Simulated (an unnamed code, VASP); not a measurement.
# Zn8H10Se7 (H-capped ZnSe nanowire along [110]) in two plane-wave programs

Wanted: the spread between two codes on one cell, functional and k mesh. The cell is taken from a series of runs on this material, whose earlier steps may have relaxed, scaled, displaced or heated it; both programs get it as it stands.

Method: plane waves, with VASP 6.6.1 beside it; PBEsol, in the unnamed code.

## (1) The starting structure

The cell holds 100 atoms: 32 Zn, 28 Se and 40 H. Cell: a = 22.126 Å, b = 23.555 Å, c = 8.016 Å, α = 90.0°, β = 90.0°, γ = 90.0°. It derives from ZnSe (zinc-blende). As first built, before any earlier steps moved the atoms or strained the cell (in the runner's words): square section of size parameter 6.53 A cut from zinc-blende ZnSe (a = 5.668 A) along [110], 2 periods, broken bonds capped with H. Vacuum lies along a and b. The structure's axis is c.

## (2) the unnamed code: single point, PBEsol

The unnamed code runs on its default PAW (the set named soft_2) files.

With cell and atoms fixed, the geometry can't cause a difference; cores, projectors, grids and the points listed under the comparison can.

The input, input.yaml:

```yaml
crystal:
  lattice:
    - [22.12579, 0.0, 0.0]
    - [0.0, 23.55478, 0.0]
    - [0.0, 0.0, 8.01576]
  atoms:
    - { symbol: Zn, position: [0.24325, 0.24392, 0.24856] }
    - { symbol: Se, position: [0.30675, 0.2447, 0.99805] }
    - { symbol: Zn, position: [0.24335, 0.24361, 0.75443] }
    - { symbol: Se, position: [0.3083, 0.24423, 0.50086] }
    - { symbol: Zn, position: [0.24334, 0.41531, 0.24484] }
    - { symbol: Se, position: [0.30732, 0.41431, 0.99853] }
    - { symbol: Zn, position: [0.24279, 0.41543, 0.74679] }
    - { symbol: Se, position: [0.3078, 0.41467, 0.49759] }
    - { symbol: Zn, position: [0.24496, 0.58449, 0.24969] }
    - { symbol: Se, position: [0.30812, 0.58565, 0.00052] }
    - { symbol: Zn, position: [0.24407, 0.58488, 0.74778] }
    - { symbol: Se, position: [0.30723, 0.58423, 0.50168] }
    - { symbol: Zn, position: [0.24522, 0.7545, 0.25026] }
    - { symbol: Se, position: [0.30773, 0.75509, 0.0002] }
    - { symbol: Zn, position: [0.24395, 0.75589, 0.74903] }
    - { symbol: Se, position: [0.30878, 0.75529, 0.50155] }
    - { symbol: Zn, position: [0.49935, 0.24539, 0.24738] }
    - { symbol: Se, position: [0.56571, 0.24462, 0.9969] }
    - { symbol: Zn, position: [0.49977, 0.24607, 0.75365] }
    - { symbol: Se, position: [0.56395, 0.2448, 0.50333] }
    - { symbol: Zn, position: [0.37144, 0.32865, 0.99951] }
    - { symbol: Se, position: [0.43575, 0.33005, 0.25026] }
    - { symbol: Zn, position: [0.4998, 0.41474, 0.25088] }
    - { symbol: Se, position: [0.56377, 0.414, 0.00232] }
    - { symbol: Zn, position: [0.3702, 0.33066, 0.50087] }
    - { symbol: Se, position: [0.43526, 0.32838, 0.74778] }
    - { symbol: Zn, position: [0.50027, 0.41608, 0.75124] }
    - { symbol: Se, position: [0.56301, 0.41563, 0.50601] }
    - { symbol: Zn, position: [0.37062, 0.50059, 0.00058] }
    - { symbol: Se, position: [0.43455, 0.50191, 0.25028] }
[... 64 atom lines left out ...]
    - { symbol: H, position: [0.79635, 0.58419, 0.08887] }
    - { symbol: H, position: [0.79697, 0.58542, 0.4032] }
    - { symbol: H, position: [0.79661, 0.58478, 0.91095] }
    - { symbol: H, position: [0.79649, 0.58512, 0.59052] }
    - { symbol: H, position: [0.73054, 0.72083, 0.25091] }
    - { symbol: H, position: [0.7296, 0.7198, 0.75514] }
kpoints:
  mp_grid: { grid: [1, 1, 2] }
hamiltonian:
  xc: pbesol
scf:
  occupations: { method: gaussian, width: 0.05 }
output:
  forces: true
  populations: true
  dos:
    method: { smearing: { sigma: 0.1 } }
    de: 0.1
    projected:
      site_lists:
        H: [H]
        Se: [Se]
        Zn: [Zn]
        wire: [0, 1, 2, 3, 4, 5, 6, 7, 8, 9, 10, 11, 12, 13, 14, 15, 16, 17, 18, 19, 20, 21, 22, 23, 24, 25, 26, 27, 28, 29, 30, 31, 32, 33, 34, 35, 36, 37, 38, 39, 40, 41, 42, 43, 44, 45, 46, 47, 48, 49, 50, 51, 52, 53, 54, 55, 56, 57, 58, 59]
        hydrogen: [60, 61, 62, 63, 64, 65, 66, 67, 68, 69, 70, 71, 72, 73, 74, 75, 76, 77, 78, 79, 80, 81, 82, 83, 84, 85, 86, 87, 88, 89, 90, 91, 92, 93, 94, 95, 96, 97, 98, 99]
  eigenvalues: true
  write_density: true
  write_potential: true
  volumetric_format: npy
```

Run with:

```console
> dft run input.yaml --threads 8 --pin off --max-ram 15872MiB --backend cpu --events-out ev --progress --plain --runs-dir out
```

Numbers of over 12 decimals in the logs are rounded to 6 here.

What it wrote:

```text
Engine: dft, aarch64-unknown-linux-gnu
Pseudopotentials: kind: paw
Pseudopotential: Zn, paw, valence charge 12, recommended cutoff 420 eV (normal), Zn.paw
Pseudopotential: Se, paw, valence charge 16, recommended cutoff 420 eV (normal), Se.paw
Pseudopotential: H, paw, valence charge 1, recommended cutoff 420 eV (normal), H.paw
Functional definition: PBEsol
  exchange = pbesol_x
  correlation = pbesol_c
Crystal: 100 atoms, lattice volume = 4177.559 Å³
Basis set: ecut = 420 eV, 81689 PW (Γ), exchange–correlation on 300×320×108 points (8 copies of the dense FFT grid, shifted against one another)
Bands: 536, of which v1, the nominal top of the filled ones, is band 436 counted from 1 (435 counted from 0)
Symmetry: 1 space group operations
Space group: P1 (ITA 1), of the structure as read, at distance tolerance 1.6e-4 Å
k-points: 2
Non-local potential: Zn, projectors of the file, l = 0: 2, l = 1: 2, l = 2: 3, l = 3: 1
Non-local potential: Se, projectors of the file, l = 0: 2, l = 1: 2, l = 2: 3, l = 3: 1
Non-local potential: H, projectors of the file, l = 0: 2, l = 1: 1
PAW form: soft (Blöchl's): semilocal exchange-correlation on the pseudo side does not see the compensation charge
PAW frozen core: Zn, regenerated for the run's functional, and the local potential with it (the file was generated under x = pbe(κ = 0.804, μ = 0.219515), c = pbe(β = 0.066725))
PAW frozen core: Se, regenerated for the run's functional, and the local potential with it (the file was generated under x = pbe(κ = 0.804, μ = 0.219515), c = pbe(β = 0.066725))
PAW one-centre angular grid: Zn, 590 points (default); XC on 64 Gauss nodes
PAW one-centre angular grid: Se, 590 points (default); XC on 64 Gauss nodes
PAW one-centre angular grid: H, 110 points (default); XC on 64 Gauss nodes
Initial density: superposition of atomic densities (neutral atoms: chi_scale 0, normalization atom), corrected by the library's trained network
Initial wavefunctions: pseudopotential atomic-orbital guess
Functional: x = pbesol(κ = 0.804, μ = 0.123457), c = pbesol(β = 0.046)
SCF iter   1: F=—  HF=-257493.642177 eV  |F-HF|=—  |Δ(HF+E_count)|=         —  Δρ=4.98e-3  dr2=5.79e0  ethr=1.77e-3  ⟨swp⟩=7.0  Hψ=4354  notcnv=0  defer=134
preconditioner: auto → LDOS  [metal: Δε(μ)=0.022 eV  Ē_g=10.429 eV  σ=0.050 eV  W_gap=0.24  n_scr=656 (ndim 8)  ℏωp=14.0 eV  f_vac=0.590  D(μ)=35.47/eV (n_scr^D=138)  β→1.0]
SCF iter   2: F=—  HF=-257493.687952 eV  |F-HF|=—  |Δ(HF+E_count)|=   4.58e-2  Δρ=5.33e-3  dr2=1.90e0  ethr=6.65e-4  ⟨swp⟩=3.0  Hψ=1763  notcnv=0  defer=190
SCF iter   3: F=—  HF=-257493.290680 eV  |F-HF|=—  |Δ(HF+E_count)|=   3.97e-1  Δρ=2.15e-3  dr2=7.66e-1  ethr=2.18e-4  ⟨swp⟩=3.0  Hψ=1432  notcnv=0  defer=190
SCF iter   4: F=—  HF=-257493.235352 eV  |F-HF|=—  |Δ(HF+E_count)|=   5.53e-2  Δρ=1.34e-3  dr2=2.52e-1  ethr=8.79e-5  ⟨swp⟩=2.0  Hψ=1510  notcnv=0  defer=190
SCF iter   5: F=—  HF=-257493.236808 eV  |F-HF|=—  |Δ(HF+E_count)|=   1.46e-3  Δρ=1.44e-3  dr2=4.68e-1  ethr=2.89e-5  ⟨swp⟩=2.0  Hψ=1376  notcnv=0  defer=190
SCF iter   6: F=—  HF=-257493.225252 eV  |F-HF|=—  |Δ(HF+E_count)|=   1.16e-2  Δρ=1.12e-3  dr2=3.41e-1  ethr=2.89e-5  ⟨swp⟩=1.5  Hψ=1012  notcnv=0  defer=190
SCF iter   7: F=—  HF=-257493.223779 eV  |F-HF|=—  |Δ(HF+E_count)|=   1.47e-3  Δρ=9.97e-4  dr2=1.24e-1  ethr=2.89e-5  ⟨swp⟩=1.0  Hψ=1234  notcnv=0  defer=190
SCF iter   8: F=—  HF=-257493.220484 eV  |F-HF|=—  |Δ(HF+E_count)|=   3.29e-3  Δρ=9.27e-4  dr2=2.39e-1  ethr=1.42e-5  ⟨swp⟩=2.0  Hψ=1242  notcnv=0  defer=190
SCF iter   9: F=—  HF=-257493.215161 eV  |F-HF|=—  |Δ(HF+E_count)|=   5.32e-3  Δρ=7.29e-4  dr2=1.69e-1  ethr=1.42e-5  ⟨swp⟩=2.0  Hψ=1001  notcnv=0  defer=190
SCF iter  10: F=—  HF=-257493.209017 eV  |F-HF|=—  |Δ(HF+E_count)|=   6.14e-3  Δρ=2.67e-4  dr2=7.56e-3  ethr=1.42e-5  ⟨swp⟩=1.0  Hψ=882  notcnv=0  defer=190
SCF iter  11: F=—  HF=-257493.208152 eV  |F-HF|=—  |Δ(HF+E_count)|=   8.66e-4  Δρ=1.79e-4  dr2=4.61e-3  ethr=8.66e-7  ⟨swp⟩=2.0  Hψ=1420  notcnv=0  defer=190
SCF iter  12: F=—  HF=-257493.208037 eV  |F-HF|=—  |Δ(HF+E_count)|=   1.14e-4  Δρ=1.38e-4  dr2=2.06e-3  ethr=5.29e-7  ⟨swp⟩=2.5  Hψ=1406  notcnv=0  defer=190
SCF iter  13: F=—  HF=-257493.207938 eV  |F-HF|=—  |Δ(HF+E_count)|=   9.89e-5  Δρ=8.99e-5  dr2=5.48e-4  ethr=2.36e-7  ⟨swp⟩=2.0  Hψ=1413  notcnv=0  defer=190
SCF iter  14: F=—  HF=-257493.207967 eV  |F-HF|=—  |Δ(HF+E_count)|=   2.81e-5  Δρ=6.77e-5  dr2=3.44e-4  ethr=6.29e-8  ⟨swp⟩=2.0  Hψ=1247  notcnv=0  defer=190
SCF iter  15: F=—  HF=-257493.207990 eV  |F-HF|=—  |Δ(HF+E_count)|=   2.32e-5  Δρ=6.18e-5  dr2=2.82e-4  ethr=3.94e-8  ⟨swp⟩=2.0  Hψ=1420  notcnv=0  defer=190
SCF iter  16: F=—  HF=-257493.208011 eV  |F-HF|=—  |Δ(HF+E_count)|=   2.11e-5  Δρ=4.60e-5  dr2=1.94e-4  ethr=3.23e-8  ⟨swp⟩=2.0  Hψ=1212  notcnv=0  defer=190
[...]
k-point 1: bands = [... 432 lower, -0.7524, -0.7096, -0.6220, -0.6027, -0.5573, -0.5560, 0.2820, 0.3309, ... 96 higher]
--- Löwdin populations: 100 sites ---
  site symbol       q [e]
     0     Zn     10.7780
     1     Se     16.5915
     2     Zn     10.7814
     3     Se     16.5955
     4     Zn     10.7780
     5     Se     17.0586
     6     Zn     10.7729
     7     Se     17.0548
     8     Zn     10.7837
     9     Se     17.0559
    10     Zn     10.7849
    11     Se     17.0532
    12     Zn     10.7893
    13     Se     16.5890
    14     Zn     10.7768
    15     Se     16.5858
    16     Zn     10.8170
    17     Se     16.5812
    18     Zn     10.8011
    19     Se     16.5819
    20     Zn     10.7724
    21     Se     17.0407
    22     Zn     10.7821
    23     Se     17.0282
[...]
92      H      1.3441
    93      H      1.3284
    94      H      1.3088
    95      H      1.3398
    96      H      1.3158
    97      H      1.3444
    98      H      0.8452
    99      H      0.8369
  spilling = 0.008641 (of n_electrons = 872.000000)
```

The job ended after 3.3 min (8 threads of Arm Neoverse V2, shared host).

The column dr2 measures how far the density is from self-consistency, as an energy; F and HF (Harris–Foulkes) agree once it is small.

## (3) VASP: single point, PBEsol

The same cell, functional, mesh and smearing now go to VASP, with its own data sets.

Lines of VASP's logs that name or quote its potential files are left out.

The input, INCAR:

```
SYSTEM = Zn8H10Se7
PREC = Accurate
ENCUT = 400
EDIFF = 1E-06
NELM = 120
ISMEAR = 0
SIGMA = 0.05
LREAL = Auto
ALGO = Normal
GGA = PS
NBANDS = 368
LORBIT = 11
LWAVE = .FALSE.
LCHARG = .FALSE.
ISIF = 2
LASPH = .TRUE.
GGA_COMPAT = .FALSE.
KPAR = 2
```

The input, POSCAR:

```
Zn8H10Se7
1.0
   22.1257900000      0.0000000000      0.0000000000
    0.0000000000     23.5547800000      0.0000000000
    0.0000000000      0.0000000000      8.0157600000
Zn Se H
32 28 40
Direct
    0.2432500000      0.2439200000      0.2485600000
    0.2433500000      0.2436100000      0.7544300000
    0.2433400000      0.4153100000      0.2448400000
    0.2427900000      0.4154300000      0.7467900000
    0.2449600000      0.5844900000      0.2496900000
    0.2440700000      0.5848800000      0.7477800000
    0.2452200000      0.7545000000      0.2502600000
    0.2439500000      0.7558900000      0.7490300000
    0.4993500000      0.2453900000      0.2473800000
    0.4997700000      0.2460700000      0.7536500000
    0.3714400000      0.3286500000      0.9995100000
    0.4998000000      0.4147400000      0.2508800000
    0.3702000000      0.3306600000      0.5008700000
    0.5002700000      0.4160800000      0.7512400000
    0.3706200000      0.5005900000      0.0005800000
    0.5009700000      0.5862200000      0.2493400000
    0.3714700000      0.4995900000      0.4970600000
    0.5001600000      0.5856600000      0.7516800000
    0.3720800000      0.6705000000      0.9990900000
    0.5011500000      0.7543000000      0.2521500000
    0.3704900000      0.6695100000      0.4992100000
    0.5005100000      0.7562200000      0.7526400000
    0.6284500000      0.3307700000      0.9958200000
    0.7566400000      0.4137500000      0.2483900000
    0.6272100000      0.3308900000      0.4998400000
    0.7571200000      0.4166200000      0.7487800000
    0.6279400000      0.5017900000      0.0032400000
    0.7561800000      0.5858400000      0.2493200000
    0.6270200000      0.5007700000      0.5000100000
    0.7559900000      0.5854800000      0.7521600000
[... 64 atom lines left out ...]
    0.7963500000      0.5841900000      0.0888700000
    0.7969700000      0.5854200000      0.4032000000
    0.7966100000      0.5847800000      0.9109500000
    0.7964900000      0.5851200000      0.5905200000
    0.7305400000      0.7208300000      0.2509100000
    0.7296000000      0.7198000000      0.7551400000
```

The input, KPOINTS:

```
Automatic mesh
0
Gamma
1 1 2
0 0 0
```

The projector-augmented-wave data sets are Zn, Se and H (PBE family, release 64).

Run with:

```console
> mpirun -np 8 vasp_std
```

What it wrote:

```text
[banner, memory and clock lines left out]
running    8 mpi-ranks, on    1 nodes
[...]
|                                                                             |
|           W    W    AA    RRRRR   N    N  II  N    N   GGGG   !!!           |
|           W    W   A  A   R    R  NN   N  II  NN   N  G    G  !!!           |
|           W    W  A    A  R    R  N N  N  II  N N  N  G       !!!           |
|           W WW W  AAAAAA  RRRRR   N  N N  II  N  N N  G  GGG   !            |
|           WW  WW  A    A  R   R   N   NN  II  N   NN  G    G                |
|           W    W  A    A  R    R  N    N  II  N    N   GGGG   !!!           |
|                                                                             |
|     For optimal performance we recommend to set                             |
|       NCORE = 2 up to number-of-cores-per-socket                            |
|     NCORE specifies how many cores store one orbital (NPAR=cpu/NCORE).      |
|     This setting can greatly improve the performance of VASP for DFT.       |
[...]
|                                                                             |
|     You enforced a specific xc type in the INCAR file but a different       |
|     [... a line on the potential file left out ...]
|     I HOPE YOU KNOW WHAT YOU ARE DOING!                                     |
|                                                                             |

 LDA part: xc-table for (Slater+PW92), standard interpolation
 POSCAR, INCAR and KPOINTS ok, starting setup
[...]
entering main loop
       N       E                     dE             d eps       ncg     rms          rms(c)
DAV:   1     0.351601386037E+04    0.35160E+04   -0.20859E+05  1536   0.114E+03
DAV:   2     0.170056583851E+03   -0.33460E+04   -0.32365E+04  1720   0.286E+02
DAV:   3    -0.287371830579E+03   -0.45743E+03   -0.45316E+03  1688   0.113E+02
DAV:   4    -0.309788634621E+03   -0.22417E+02   -0.22326E+02  1688   0.218E+01
[...]
DAV:  37    -0.290526862226E+03   -0.22719E-05   -0.10225E-07  1056   0.111E-03    0.675E-04
DAV:  38    -0.290526863595E+03   -0.13687E-05   -0.50939E-08  1064   0.728E-04    0.375E-04
DAV:  39    -0.290526864586E+03   -0.99159E-06   -0.24022E-08  1032   0.529E-04
   1 F= -.29052686E+03 E0= -.29049911E+03  d E =-.555074E-01
```

From OUTCAR (step 3):

```text
  FREE ENERGIE OF THE ION-ELECTRON SYSTEM (eV)
  ---------------------------------------------------
  free  energy   TOTEN  =      -290.5268645863 eV

  energy  without entropy=     -290.4713572345  energy(sigma->0) =     -290.49911091
```

The gap is under twice the smearing width, so the edge states are partly filled and the run can't tell a small gap from a semimetal.

## (4) Side by side

Known differences besides the potentials themselves: the data sets hold 872 valence electrons in the unnamed code (on its default PAW (the set named soft_2) files) and 592 in VASP; the cutoff is 420 eV in the unnamed code and 400 eV in VASP (PREC = Accurate, projectors in real space); the unnamed code makes its cores anew for this functional, VASP keeps those of its PBE data sets. Total energies have different zeros and are not compared.

Forces on 7 of the 100 atoms, those with the largest forces and the largest differences (eV/Å; atoms numbered as in POSCAR):

```
atom         unnamed x, y, z            VASP x, y, z
Se54   -0.752, -2.452, 0.084   -0.800, -2.540, 0.079
Se60  -1.236, -1.566, -0.126  -1.286, -1.630, -0.132
 H62   -0.368, 1.451, -0.010   -0.383, 1.467, -0.010
 H67    -0.565, 1.291, 0.003    -0.581, 1.307, 0.004
 H70    -0.877, 1.531, 0.005    -0.895, 1.549, 0.006
 H88     1.134, 1.557, 0.002     1.202, 1.652, 0.005
H100     0.920, 1.339, 0.030     0.986, 1.427, 0.033
```

The forces differ by 22 meV/Å r.m.s., which is 4.4 % of the r.m.s. force of 0.513 eV/Å (both taken over all components). Where the cell holds vacuum, a pressure given here is an average over it and none of the material.

## (5) Summary of results

```json
{"r.m.s. force difference (single point, PBEsol)": "4.4 % of the r.m.s. force"}
```

What this shows: The r.m.s. force difference is 4.4 % of the r.m.s. force (single point, PBEsol), beyond the 3 % picked in this series as the mark of a large difference. The data sets hold unlike numbers of valence electrons (872 in the unnamed code and 592 in VASP), so part of the differences may come from the potentials. What causes the difference of the single point, PBEsol pair stays open here. How closely two codes agree says nothing of how well the functional describes the real material.

[Lines on the potential files, build, host, timing and source positions are cut from VASP's logs without a mark.]

[Logs are printed without paths, hosts, clocks, repeated set-up lines and the standing remarks that a program may print on its own settings, such as how far it seeks lower states.]

[Hosts, paths, dates, database ids (printed as entryN), source tags and the programs' standing remarks are cut or masked in the printed files.]

[VASP runs that did not converge can be left out without a line of their own.]
